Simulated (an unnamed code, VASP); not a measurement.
# TiClO (TiClO monolayer): VASP beside the unnamed code, part 2 of 3

Aim: how closely do two programs agree when they are given the same cell, functional and k mesh? The cell is taken from a series of runs on this material, whose earlier steps may have relaxed, scaled, displaced or heated it; both programs get it as it stands.

VASP 6.6.1 and the unnamed code.

So far: The starting structure; the unnamed code: single point, PBEsol, DFT+U, pair 1.

### 3. VASP: single point, PBEsol, DFT+U, pair 1

Level of this step: PBEsol, DFT+U (Ti d 2.1 eV), spin-polarised from a ferromagnetic start; plane waves and PAW (Ti_sv, Cl, O) (VASP).

The same cell, functional, mesh and smearing now go to VASP, with its own data sets.

Lines of VASP's logs that name or quote its potential files are left out.

Contents of INCAR:

```
SYSTEM = TiClO
PREC = Accurate
ENCUT = 520
EDIFF = 1E-06
NELM = 200
ISMEAR = -1
SIGMA = 0.04
LREAL = .FALSE.
ALGO = Normal
GGA = PS
NBANDS = 70
ISPIN = 2
MAGMOM = 0.68 0.68 0.68 0.68 -0 -0 -0 -0 -0.02 -0.02 -0.02 -0.02
LDAU = .TRUE.
LDAUTYPE = 2
LDAUL = 2 -1 -1
LDAUU = 2.1 0 0
LDAUJ = 0 0 0
LDAUPRINT = 1
LASPH = .TRUE.
LMAXMIX = 4
LORBIT = 11
LWAVE = .FALSE.
LCHARG = .FALSE.
ISIF = 2
GGA_COMPAT = .FALSE.
KPAR = 2
```

Contents of POSCAR:

```
TiClO
1.0
    3.4814000000      0.0000000000      0.0000000000
    0.0000000000      7.5800000000      0.0000000000
    0.0000000000      0.0000000000     20.1392000000
Ti Cl O
4 4 4
Direct
    0.0000000000      0.2500000000      0.5486440000
    0.0000000000      0.7500000000      0.5486440000
    0.5000000000      0.0000000000      0.4513560000
    0.5000000000      0.5000000000      0.4513560000
    0.5000000000      0.2500000000      0.6275920000
    0.5000000000      0.7500000000      0.6275920000
    0.0000000000      0.0000000000      0.3724080000
    0.0000000000      0.5000000000      0.3724080000
    0.5000000000      0.2500000000      0.4740830000
    0.5000000000      0.7500000000      0.4740830000
    0.0000000000      0.0000000000      0.5259170000
    0.0000000000      0.5000000000      0.5259170000
```

Contents of KPOINTS:

```
Automatic mesh
0
Gamma
8 4 1
0 0 0
```

The projector-augmented-wave data sets are Ti_sv, Cl and O (PBE family, release 64).

Run with:

```bash
mpirun -np 2 vasp_std
```

Numbers of over 12 decimals in the logs are rounded to 6 here.

The program printed:

```text
[banner, memory and clock lines left out]
running    2 mpi-ranks, on    1 nodes
 distrk:  each k-point on    1 cores,    2 groups
 distr:  one band on    1 cores,    1 groups

 POSCAR found type information on POSCAR TiClO
 POSCAR found :  3 types and      12 ions
|                                                                             |
|               ----> ADVICE to this user running VASP <----                  |
|                                                                             |
|     You enforced a specific xc type in the INCAR file but a different       |
|     [... a line on the potential file left out ...]
|     I HOPE YOU KNOW WHAT YOU ARE DOING!                                     |
|                                                                             |

 LDA part: xc-table for (Slater+PW92), standard interpolation
 POSCAR, INCAR and KPOINTS ok, starting setup
 FFT: planning ... GRIDC
 FFT: planning ... GRID_SOFT
 FFT: planning ... GRID
 WAVECAR not read
 entering main loop
       N       E                     dE             d eps       ncg     rms          rms(c)
DAV:   1     0.119168386752E+04    0.11917E+04   -0.46420E+04  4736   0.126E+03
DAV:   2     0.837179111288E+02   -0.11080E+04   -0.10695E+04  5328   0.372E+02
DAV:   3    -0.854958150806E+02   -0.16921E+03   -0.16744E+03  5526   0.148E+02
DAV:   4    -0.100768865550E+03   -0.15273E+02   -0.15199E+02  6880   0.420E+01
DAV:   5    -0.102174011570E+03   -0.14051E+01   -0.14043E+01  6408   0.916E+00    0.323E+01
DAV:   6    -0.835662864305E+02    0.18608E+02   -0.87462E+01  6276   0.558E+01    0.136E+01
DAV:   7    -0.841691413507E+02   -0.60285E+00   -0.13333E+01  5490   0.177E+01    0.969E+00
DAV:   8    -0.845215638391E+02   -0.35242E+00   -0.20645E+00  5158   0.572E+00    0.528E+00
DAV:   9    -0.844973311099E+02    0.24233E-01   -0.35865E-01  5430   0.367E+00    0.232E+00
DAV:  10    -0.845118777566E+02   -0.14547E-01   -0.10483E-01  5320   0.171E+00    0.124E+00
DAV:  11    -0.845615867034E+02   -0.49709E-01   -0.32628E-02  5546   0.940E-01    0.481E-01
DAV:  12    -0.846348080138E+02   -0.73221E-01   -0.13607E-02  5410   0.438E-01    0.352E-01
DAV:  13    -0.846914518988E+02   -0.56644E-01   -0.71155E-03  5112   0.248E-01    0.262E-01
DAV:  14    -0.847569558834E+02   -0.65504E-01   -0.86684E-03  5316   0.207E-01    0.179E-01
[...]
DAV:  22    -0.848647267674E+02   -0.64026E-04   -0.37595E-06  4060   0.411E-03    0.157E-03
DAV:  23    -0.848647662285E+02   -0.39461E-04   -0.17734E-06  3758   0.245E-03    0.113E-03
DAV:  24    -0.848647903076E+02   -0.24079E-04   -0.10155E-06  3708   0.180E-03    0.480E-04
DAV:  25    -0.848648003570E+02   -0.10049E-04   -0.27184E-07  3218   0.106E-03    0.301E-04
DAV:  26    -0.848648069159E+02   -0.65589E-05   -0.30955E-07  3230   0.897E-04    0.192E-04
DAV:  27    -0.848648102827E+02   -0.33668E-05   -0.16134E-07  3106   0.706E-04    0.840E-05
DAV:  28    -0.848648113472E+02   -0.10645E-05   -0.84331E-08  3078   0.506E-04    0.601E-05
DAV:  29    -0.848648117038E+02   -0.35667E-06   -0.38456E-08  2898   0.358E-04
   1 F= -.84864812E+02 E0= -.84864796E+02  d E =-.322568E-04  mag=     4.0000
```

Parts of OUTCAR (step 3):

```text
ion  position               nearest neighbor table
   1  0.000  0.250  0.549-  11 1.95  12 1.95   9 2.30   9 2.30   5 2.36   5 2.36
   2  0.000  0.750  0.549-  11 1.95  12 1.95  10 2.30  10 2.30   6 2.36   6 2.36
   3  0.500  0.000  0.451-   9 1.95  10 1.95  11 2.30  11 2.30   7 2.36   7 2.36
   4  0.500  0.500  0.451-   9 1.95  10 1.95  12 2.30  12 2.30   8 2.36   8 2.36
   5  0.500  0.250  0.628-   1 2.36   1 2.36
   6  0.500  0.750  0.628-   2 2.36   2 2.36
   7  0.000  0.000  0.372-   3 2.36   3 2.36
   8  0.000  0.500  0.372-   4 2.36   4 2.36
   9  0.500  0.250  0.474-   3 1.95   4 1.95   1 2.30   1 2.30
  10  0.500  0.750  0.474-   3 1.95   4 1.95   2 2.30   2 2.30
  11  0.000  0.000  0.526-   1 1.95   2 1.95   3 2.30   3 2.30
  12  0.000  0.500  0.526-   1 1.95   2 1.95   4 2.30   4 2.30

  LATTYP: Found a simple orthorhombic cell.
 ALAT       =     3.4814000000
 B/A-ratio  =     2.1772850003
 C/A-ratio  =     5.7847992187

 Subroutine GETGRP returns: Found  8 space group operations
 (whereof  4 operations were pure point group operations)

The static configuration has the point symmetry C_2v.
 The point group associated with its full space group is D_2h.

 Found     15 irreducible k-points:

   k-points           NKPTS =     15   k-points in BZ     NKDIM =     15   number of bands    NBANDS=     70

   dimension x,y,z NGX =    28 NGY =   56 NGZ =  150
   dimension x,y,z NGXF=    56 NGYF=  112 NGZF=  300

   ENCUT  =  520.0 eV  38.22 Ry    6.18 a.u.   6.47 14.09 37.45*2*pi/ulx,y,z

   NELECT =     100.0000    total number of electrons

 k-points in reciprocal lattice and weights: Automatic mesh
   0.00000000  0.00000000  0.00000000       0.031
   0.12500000  0.00000000  0.00000000       0.062
   0.25000000  0.00000000  0.00000000       0.062
   0.37500000  0.00000000  0.00000000       0.062
   0.50000000  0.00000000  0.00000000       0.031
   0.00000000  0.25000000  0.00000000       0.062
   0.12500000  0.25000000  0.00000000       0.125
   0.25000000  0.25000000  0.00000000       0.125
   0.37500000  0.25000000  0.00000000       0.125
[...]
0.37500000  0.50000000  0.00000000       0.062
   0.50000000  0.50000000  0.00000000       0.031

atom =   1  type =  1  l = 2

 onsite density matrix

spin component  1

  0.0720  0.0000  0.0000  0.0000  0.0000
  0.0000  0.0928  0.0000 -0.0000  0.0000
  0.0000  0.0000  0.7165 -0.0000 -0.2510
  0.0000 -0.0000 -0.0000  0.1427  0.0000
  0.0000  0.0000 -0.2510  0.0000  0.3384

spin component  2

  0.0623 -0.0000 -0.0000 -0.0000  0.0000
 -0.0000  0.0773  0.0000 -0.0000 -0.0000
 -0.0000  0.0000  0.0575 -0.0000  0.0621
 -0.0000 -0.0000 -0.0000  0.1264  0.0000
  0.0000 -0.0000  0.0621  0.0000  0.1555

 occupancies and eigenvectors

  o =  0.0274  v =  0.0000  0.0000  0.0000  0.0000  0.0000  0.0000 -0.0000 -0.8998  0.0000  0.4364      0.0000  0.0000  0.0000  0.0000  0.0000  0.0000  0.0000  0.0000  0.0000  0.0000
  o =  0.0623  v =  0.0000  0.0000  0.0000  0.0000  0.0000  1.0000  0.0000  0.0000  0.0000  0.0000      0.0000  0.0000  0.0000  0.0000  0.0000  0.0000  0.0000  0.0000  0.0000  0.0000
  o =  0.0720  v =  1.0000  0.0000  0.0000  0.0000  0.0000  0.0000  0.0000  0.0000  0.0000  0.0000      0.0000  0.0000  0.0000  0.0000  0.0000  0.0000  0.0000  0.0000  0.0000  0.0000
  o =  0.0773  v =  0.0000  0.0000  0.0000  0.0000  0.0000  0.0000 -1.0000  0.0000  0.0000 -0.0000      0.0000  0.0000  0.0000  0.0000  0.0000  0.0000  0.0000  0.0000  0.0000  0.0000
  o =  0.0928  v =  0.0000 -1.0000 -0.0000 -0.0000 -0.0000  0.0000  0.0000  0.0000  0.0000  0.0000      0.0000  0.0000  0.0000  0.0000  0.0000  0.0000  0.0000  0.0000  0.0000  0.0000
  o =  0.1264  v =  0.0000  0.0000  0.0000  0.0000  0.0000  0.0000  0.0000  0.0000  1.0000 -0.0000      0.0000  0.0000  0.0000  0.0000  0.0000  0.0000  0.0000  0.0000  0.0000  0.0000
  o =  0.1427  v =  0.0000  0.0000 -0.0000 -1.0000  0.0000  0.0000  0.0000  0.0000  0.0000  0.0000      0.0000  0.0000  0.0000  0.0000  0.0000  0.0000  0.0000  0.0000  0.0000  0.0000
  o =  0.1857  v =  0.0000  0.0000  0.0000  0.0000  0.0000  0.0000  0.0000 -0.4364 -0.0000 -0.8998      0.0000  0.0000  0.0000  0.0000  0.0000  0.0000  0.0000  0.0000  0.0000  0.0000
  o =  0.2132  v =  0.0000  0.0000 -0.4463  0.0000 -0.8949  0.0000  0.0000  0.0000  0.0000  0.0000      0.0000  0.0000  0.0000  0.0000  0.0000  0.0000  0.0000  0.0000  0.0000  0.0000
  o =  0.8416  v =  0.0000  0.0000  0.8949  0.0000 -0.4463  0.0000  0.0000  0.0000  0.0000  0.0000      0.0000  0.0000  0.0000  0.0000  0.0000  0.0000  0.0000  0.0000  0.0000  0.0000

atom =   2  type =  1  l = 2

 onsite density matrix

spin component  1

  0.0720  0.0000  0.0000  0.0000 -0.0000
  0.0000  0.0928 -0.0000  0.0000  0.0000
  0.0000 -0.0000  0.7165  0.0000 -0.2510
  0.0000  0.0000  0.0000  0.1427 -0.0000
[...]
o =  0.1857  v =  0.0000  0.0000  0.0000  0.0000  0.0000  0.0000  0.0000  0.4364  0.0000  0.8998      0.0000  0.0000  0.0000  0.0000  0.0000  0.0000  0.0000  0.0000  0.0000  0.0000
  o =  0.2132  v =  0.0000 -0.0000  0.4463 -0.0000  0.8949  0.0000  0.0000  0.0000  0.0000  0.0000      0.0000  0.0000  0.0000  0.0000  0.0000  0.0000  0.0000  0.0000  0.0000  0.0000
  o =  0.8416  v =  0.0000  0.0000  0.8949  0.0000 -0.4463  0.0000  0.0000  0.0000  0.0000  0.0000      0.0000  0.0000  0.0000  0.0000  0.0000  0.0000  0.0000  0.0000  0.0000  0.0000

 average (electrostatic) potential at core
       1 -82.9920       2 -82.9920       3 -82.9920       4 -82.9920       5 -97.7263
       6 -97.7263       7 -97.7263       8 -97.7263       9 -77.3769      10 -77.3769
      11 -77.3769      12 -77.3769

 E-fermi :  -1.0132

 spin component 1
 k-point     1 :       0.0000    0.0000    0.0000
  band No.  band energies     occupation
    ...
     48      -4.3327      1.00000
     49      -2.1247      1.00000
     50      -2.1247      1.00000
     51      -2.0902      1.00000
     52      -1.8894      1.00000
     53      -0.7244      0.00073
     54       0.1456      0.00000
     55       0.7033      0.00000
     56       0.7033      0.00000
     57       0.7175      0.00000
    ...

 k-point     2 :       0.1250    0.0000    0.0000
  band No.  band energies     occupation
    ...
     48      -4.6225      1.00000
     49      -1.9397      1.00000
     50      -1.9397      1.00000
     51      -1.9143      1.00000
     52      -1.7249      1.00000
     53      -0.6830      0.00026
     54       0.0855      0.00000
     55       0.6132      0.00000
     56       0.6132      0.00000
     57       0.7128      0.00000
    ...

 k-point     3 :       0.2500    0.0000    0.0000
  band No.  band energies     occupation
    ...
     48      -4.6951      1.00000
     49      -1.6546      1.00000
     50      -1.6546      1.00000
     51      -1.6295      1.00000
     52      -1.5107      1.00000
     53      -0.5593      0.00001
     54      -0.0466      0.00000
     55       0.4160      0.00000
     56       0.4160      0.00000
     57       0.6532      0.00000
    ...

 k-point     4 :       0.3750    0.0000    0.0000
  band No.  band energies     occupation
    ...
     48      -4.6093      1.00000
     49      -1.4885      0.99999
     50      -1.4885      0.99999
     51      -1.4650      0.99999
     52      -1.4211      0.99996
     53      -0.3804      0.00000
     54      -0.1613      0.00000
     55       0.1632      0.00000
     56       0.1632      0.00000
     57       0.4719      0.00000
    ...

 k-point     5 :       0.5000    0.0000    0.0000
  band No.  band energies     occupation
    ...
     48      -4.5744      1.00000
     49      -1.4303      0.99997
     50      -1.4303      0.99997
     51      -1.4173      0.99996
     52      -1.4173      0.99996
     53      -0.2401      0.00000
     54      -0.2401      0.00000
     55       0.0376      0.00000
     56       0.0376      0.00000
     57       0.4569      0.00000
    ...

 k-point     6 :       0.0000    0.2500    0.0000
  band No.  band energies     occupation
    ...
     48      -4.4494      1.00000
     49      -2.1231      1.00000
     50      -2.0571      1.00000
     51      -2.0564      1.00000
     52      -1.9106      1.00000
     53      -0.4460      0.00000
     54       0.2196      0.00000
     55       0.4932      0.00000
     56       0.5878      0.00000
     57       0.5918      0.00000
    ...

  Total        1.0648422      0.4982047      1.6277037      0.0000000      0.0000000      0.0000000
  in kB        3.2101882      1.5019417      4.9070512      0.0000000      0.0000000      0.0000000
  external PRESSURE =       3.2063937 kB  Pullay stress =       0.0000000 kB

  energy-cutoff  :      520.00
  volume of cell :      531.45
      direct lattice vectors                 reciprocal lattice vectors
     3.481400000  0.000000000  0.000000000     0.287240765  0.000000000  0.000000000
     0.000000000  7.580000000  0.000000000     0.000000000  0.131926121  0.000000000
     0.000000000  0.000000000 20.139200000     0.000000000  0.000000000  0.049654405

 POSITION                                       TOTAL-FORCE (eV/Angst)
 -----------------------------------------------------------------------------------
      0.00000      1.89500     11.04925        -0.000000      0.000000     -0.964316
      0.00000      5.68500     11.04925        -0.000000     -0.000000     -0.964316
      1.74070      0.00000      9.08995         0.000000      0.000000      0.964316
      1.74070      3.79000      9.08995         0.000000     -0.000000      0.964316
      1.74070      1.89500     12.63920         0.000000      0.000000      0.669436
      1.74070      5.68500     12.63920         0.000000     -0.000000      0.669436
      0.00000      0.00000      7.50000         0.000000      0.000000     -0.669436
      0.00000      3.79000      7.50000         0.000000     -0.000000     -0.669436
      1.74070      1.89500      9.54765         0.000000     -0.000000      0.624843
      1.74070      5.68500      9.54765         0.000000     -0.000000      0.624843
      0.00000      0.00000     10.59155         0.000000      0.000000     -0.624843
      0.00000      3.79000     10.59155         0.000000     -0.000000     -0.624843
 -----------------------------------------------------------------------------------
    total drift:                                0.000000      0.000000     -0.000000

  FREE ENERGIE OF THE ION-ELECTRON SYSTEM (eV)
  ---------------------------------------------------
  free  energy   TOTEN  =       -84.8648117038 eV

  energy  without entropy=      -84.8647794470  energy(sigma->0) =      -84.86479558

 total charge
# of ion       s       p       d       tot
------------------------------------------
    1        2.175   6.182   1.818  10.175
    2        2.175   6.182   1.818  10.175
    3        2.175   6.182   1.818  10.175
    4        2.175   6.182   1.818  10.175
    5        1.589   3.549   0.000   5.138
    6        1.589   3.549   0.000   5.138
    7        1.589   3.549   0.000   5.138
    8        1.589   3.549   0.000   5.138
    9        1.558   3.488   0.000   5.046
   10        1.558   3.488   0.000   5.046
   11        1.558   3.488   0.000   5.046
   12        1.558   3.488   0.000   5.046
--------------------------------------------------
tot         21.291  52.876   7.271  81.438

 magnetization (x)
# of ion       s       p       d       tot
------------------------------------------
    1        0.009   0.007   0.879   0.894
    2        0.009   0.007   0.879   0.894
    3        0.009   0.007   0.879   0.894
    4        0.009   0.007   0.879   0.894
    5       -0.001  -0.008   0.000  -0.008
    6       -0.001  -0.008   0.000  -0.008
    7       -0.001  -0.008   0.000  -0.008
    8       -0.001  -0.008   0.000  -0.008
    9       -0.001  -0.020   0.000  -0.021
   10       -0.001  -0.020   0.000  -0.021
   11       -0.001  -0.020   0.000  -0.021
   12       -0.001  -0.020   0.000  -0.021
--------------------------------------------------
tot          0.028  -0.083   3.516   3.461

[... 6 further parts left out ...]
```

The magnetic state follows from one typed start and may not be the lowest.

### 4. Side by side

Known differences besides the potentials themselves: VASP starts from the moments at which the unnamed code ended; U acts on the PAW sphere in VASP and on atomic orbitals in the unnamed code, so only states and trends compare; the cutoff is 420 eV in the unnamed code and 520 eV in VASP; the unnamed code makes its cores anew for this functional, VASP keeps those of its PBE data sets; site moments are counted in spheres of each program's own size. Total energies have different zeros and are not compared.

Both answers:

| quantity | unnamed code | VASP | difference |
| --- | --- | --- | --- |
| total moment (μB) | 4.00 | 4.00 | 0.00 |
| moment on Ti1 (μB) | 0.68 | 0.89 | -0.22 |
| moment on Ti2 (μB) | 0.68 | 0.89 | -0.22 |
| moment on Ti3 (μB) | 0.68 | 0.89 | -0.22 |
| moment on Ti4 (μB) | 0.68 | 0.89 | -0.22 |

Where the cell holds vacuum, a pressure given here is an average over it and none of the material.

### 5. The unnamed code: single point, PBEsol, DFT+U, pair 2

A single point takes one fixed geometry, so differences don't come from the geometry; what else differs is listed under the comparison.

The cell is taken from a series of runs on this material, whose earlier steps may have relaxed, scaled, displaced or heated it; both programs get it as it stands.

Contents of input.yaml:

```yaml
crystal:
  lattice:
    - [3.4814, 0.0, 0.0]
    - [0.0, 7.58, 0.0]
    - [0.0, 0.0, 20.1392]
  atoms:
    - { symbol: Ti, position: [0.0, 0.25, 0.548644], spin: 1.0 }
    - { symbol: Ti, position: [0.0, 0.75, 0.548644], spin: -1.0 }
    - { symbol: Ti, position: [0.5, 0.0, 0.451356], spin: 1.0 }
    - { symbol: Ti, position: [0.5, 0.5, 0.451356], spin: -1.0 }
    - { symbol: Cl, position: [0.5, 0.25, 0.627592] }
    - { symbol: Cl, position: [0.5, 0.75, 0.627592] }
    - { symbol: O, position: [0.5, 0.25, 0.474083] }
    - { symbol: O, position: [0.5, 0.75, 0.474083] }
    - { symbol: O, position: [0.0, 0.0, 0.525917] }
    - { symbol: O, position: [0.0, 0.5, 0.525917] }
    - { symbol: Cl, position: [0.0, 0.0, 0.372408] }
    - { symbol: Cl, position: [0.0, 0.5, 0.372408] }
magnetization:
  spin_polarized: true
kpoints:
  mp_grid: { grid: [8, 4, 1] }
hamiltonian:
  xc: pbesol
  hubbard:
    sites:
      - { species: Ti, l: d, u_eff: 2.1 }
      - { site: 0, l: d, u_eff: 2.1, starting_ns: [{ spin: up, occupation_matrix: ti1_major }, { spin: down, occupation_matrix: ti1_minor }] }
      - { site: 1, l: d, u_eff: 2.1, starting_ns: [{ spin: up, occupation_matrix: ti1_minor }, { spin: down, occupation_matrix: ti1_major }] }
      - { site: 2, l: d, u_eff: 2.1, starting_ns: [{ spin: up, occupation_matrix: ti2_major }, { spin: down, occupation_matrix: ti2_minor }] }
      - { site: 3, l: d, u_eff: 2.1, starting_ns: [{ spin: up, occupation_matrix: ti2_minor }, { spin: down, occupation_matrix: ti2_major }] }
    projectors: ortho-atomic
    occupation_matrices:
      ti1_major:
        matrix:
          - [0.838, 0.0, 0.0, -0.288, 0.0]
          - [0.0, 0.208, 0.0, 0.0, 0.0]
          - [0.0, 0.0, 0.142, 0.0, 0.0]
          - [-0.288, 0.0, 0.0, 0.407, 0.0]
          - [0.0, 0.0, 0.0, 0.0, 0.127]
      ti1_minor:
        matrix:
          - [0.092, 0.0, 0.0, 0.067, 0.0]
          - [0.0, 0.188, 0.0, 0.0, 0.0]
          - [0.0, 0.0, 0.121, 0.0, 0.0]
          - [0.067, 0.0, 0.0, 0.199, 0.0]
          - [0.0, 0.0, 0.0, 0.0, 0.112]
      ti2_major:
        matrix:
          - [0.838, 0.0, 0.0, -0.288, 0.0]
          - [0.0, 0.208, 0.0, 0.0, 0.0]
          - [0.0, 0.0, 0.142, 0.0, 0.0]
          - [-0.288, 0.0, 0.0, 0.407, 0.0]
          - [0.0, 0.0, 0.0, 0.0, 0.127]
      ti2_minor:
        matrix:
          - [0.092, 0.0, 0.0, 0.067, 0.0]
          - [0.0, 0.188, 0.0, 0.0, 0.0]
          - [0.0, 0.0, 0.121, 0.0, 0.0]
          - [0.067, 0.0, 0.0, 0.199, 0.0]
          - [0.0, 0.0, 0.0, 0.0, 0.112]
scf:
  occupations: { method: fermi_dirac, width: 0.04 }
output:
  eigenvalues: true
```

Run with:

```bash
dft run input.yaml --threads 4 --pin off --max-ram 8192MiB --backend cpu --events-out ev --progress --plain --runs-dir out
```

The program printed:

```text
[...]
Crystal: 12 atoms, lattice volume = 531.454 Å³
Basis set: ecut = 420 eV, 10397 PW (Γ)
Bands: 64, of which v1, the nominal top of the filled ones, is band 50 counted from 1 (49 counted from 0)
Symmetry: 4 space group operations
[...]
k-points: 15 of 32
[...]
Starting moments: Σ|m| = 4 μB on 4 of 12 sites
[...]
k-point 1 ↑: bands = [... 46 lower, -3.4607, -3.3831, -1.3722, -1.3372, 0.7746, 1.3399, 1.4161, 1.5685, ... 10 higher]
  k-point 2 ↑: bands = [... 46 lower, -3.3588, -3.3137, -1.3346, -1.3215, 1.1492, 1.2980, 1.3212, 1.4077, ... 10 higher]
  k-point 14 ↓: bands = [... 46 lower, -3.5436, -3.5436, -0.7474, -0.7474, 0.9288, 0.9288, 1.1934, 1.1934, ... 10 higher]
Occupation matrices written to <dir>
[key lines of the parts left out:]
SCF converged after 18 iterations
Magnetization: 0.0000 μB (50.0000 up, 50.0000 down)
Free energy (F): -16393.819757 eV
Fermi energy:    -0.065781 eV
```

The job ended after 17 s (4 threads of Arm Neoverse V1, shared host; peak memory 1.8 GiB).

[end of part 2 of 3]

[Lines on the potential files, build, host, timing and source positions are cut from VASP's logs without a mark.]

[Logs are printed without paths, hosts, clocks, repeated set-up lines and the standing remarks that a program may print on its own settings, such as how far it seeks lower states.]

[Hosts, paths, dates, database ids (printed as entryN), source tags and the programs' standing remarks are cut or masked in the printed files.]

[VASP runs that did not converge can be left out without a line of their own.]
